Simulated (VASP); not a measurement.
Level of theory: PBE GGA, VASP's PBE PAW potentials (set 64) (plane waves; VASP 6.6.1).

Input for VASP

### POSCAR
```
LiF(110) slab
2.8687570
  1.0000000733   0.0000000000   0.0000000000
  0.0000000000   1.4142138290   0.0000000000
  0.0000000000   0.0000000000   9.2638238292
Li F
8 8
Cartesian
  0.0000000000   0.0000000000   2.9329460339
  0.5000000367   0.7071069145   3.3373926430
  0.0000000000   0.0000000000   3.8919897026
  0.5000000367   0.7071069145   4.3708132318
  0.0000000000   0.0000000000   4.8930105974
  0.5000000367   0.7071069145   5.3718341266
  0.0000000000   0.0000000000   5.9264311861
  0.5000000367   0.7071069145   6.3308777953
  0.5000000367   0.0000000000   3.3630929304
  0.0000000000   0.7071069145   2.8865619864
  0.5000000367   0.0000000000   4.3791084376
  0.0000000000   0.7071069145   3.8789586022
  0.5000000367   0.0000000000   5.3848652270
  0.0000000000   0.7071069145   4.8847153916
  0.5000000367   0.0000000000   6.3772618427
  0.0000000000   0.7071069145   5.9007308987
```

### INCAR
```
SYSTEM = LiF(110) slab
PREC = Normal
ENCUT = 450
EDIFF = 1E-6
NELM = 100
ALGO = Normal
LREAL = .FALSE.
LASPH = .TRUE.
ISMEAR = 0
SIGMA = 0.05
GGA = PE
LWAVE = .FALSE.
LCHARG = .FALSE.
NELMIN = 4
LDIPOL = .TRUE.
IDIPOL = 3
DIPOL = 0.5 0.5 0.5
LVHAR = .TRUE.
LORBIT = 11
```

**KPOINTS**
```
Automatic mesh
0
Gamma
7 5 1
0 0 0
```

POTCAR, in this order: Li_sv F (PBE.64 set). Program: vasp_std. Read from the step before: WAVECAR.

**Question.** Predict the energy per atom (σ→0), band gap (on the k-mesh).

**Answer.** 
```yaml
energy per atom (σ→0): -4.759 eV/atom
band gap (on the k-mesh): 6.12 eV
```

OSZICAR:
```
       N       E                     dE             d eps       ncg     rms          rms(c)
DAV:   1    -0.761502621376E+02   -0.76150E+02   -0.99801E-06  1399   0.348E-02    0.251E-03
DAV:   2    -0.761502622389E+02   -0.10130E-06   -0.39210E-06  1246   0.994E-03    0.227E-03
DAV:   3    -0.761502620938E+02    0.14516E-06   -0.78938E-07   888   0.725E-03    0.735E-04
DAV:   4    -0.761502620537E+02    0.40132E-07   -0.24038E-07   880   0.348E-03
   1 F= -.76150262E+02 E0= -.76150262E+02  d E =-.284612E-13
```

The cell is a thin slab with vacuum, built from LiF (rock salt): (110) face.
